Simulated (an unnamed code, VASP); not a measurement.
Two plane-wave programs on BiO4

```
CELL_PARAMETERS angstrom
-2.76585 2.76585 2.76585
2.76585 -2.76585 2.76585
2.76585 2.76585 -2.76585
ATOMIC_POSITIONS crystal
Bi 0.00000 0.00000 0.00000
O 0.34960 0.34960 0.34960
O 0.65040 0.00000 0.00000
O 0.00000 0.00000 0.65040
O 0.00000 0.65040 0.00000
```

Change from the starting cell: species swapped into the GeF4 type (I-43m, No. 217).

Alike in both runs: task relaxation of cell and atoms; functional PBE; k mesh 4 × 4 × 4; occupations gaussian, width 0.1 eV; no spin polarisation.

|  | VASP | unnamed code |
| --- | --- | --- |
| version | VASP 6.6.1 | unnamed code |
| potentials or method | VASP PAW PBE potentials, release 64 (Bi_d, O) | scalar-relativistic, plane waves, PAW |
| plane-wave cutoff (eV) | 600 | 420 |
| valence electrons in the cell | 39 | 39 |

The unnamed code gave:

- gap on the k mesh at the Fermi level, each at its own relaxed structure (eV): none
- relaxed volume (Å³/atom): 13.36
- relaxed cell length with the largest relative difference (Å): 4.428
- energy change over the relaxation (meV/atom): -2059

Problem. Which values does VASP return?

Solution. gap on the k mesh at the Fermi level, each at its own relaxed structure (eV): none; relaxed volume (Å³/atom): 13.52; relaxed cell length with the largest relative difference (Å): 4.444; energy change over the relaxation (meV/atom): -2074.

A gap of «none» marks a metal or a gap that the smearing closes.

Caveats: the k mesh is coarse (spacing up to 0.40 Å⁻¹), so the values aren't converged; the volume moved by over 15 % (VASP); spin-orbit coupling is left out, which moves the levels of the heavy elements; an odd number of electrons without spin polarisation forces a metal; a magnetic or distorted state may lie lower.

Run times:

|  | VASP | unnamed code |
| --- | --- | --- |
| wall time | not given | 37 s |
| run on | 1 core | 1 thread |
| processor | Intel Xeon Platinum 8488C (Sapphire Rapids) | Intel Xeon at 2.5 GHz (Skylake/Cascade Lake) |
| launch command | `mpirun -np 1 vasp_std > vasp.out` | `dft run input.yaml --threads 1 --pin off --max-ram 2560MiB --backend cpu --events-out ev --progress --plain --runs-dir out` |

Each run was timed once on a host shared with other jobs, which can slow it. The unnamed code's time covers its whole relaxation, of 10 steps. The unnamed code was a development build. These times show the scale of the cost.
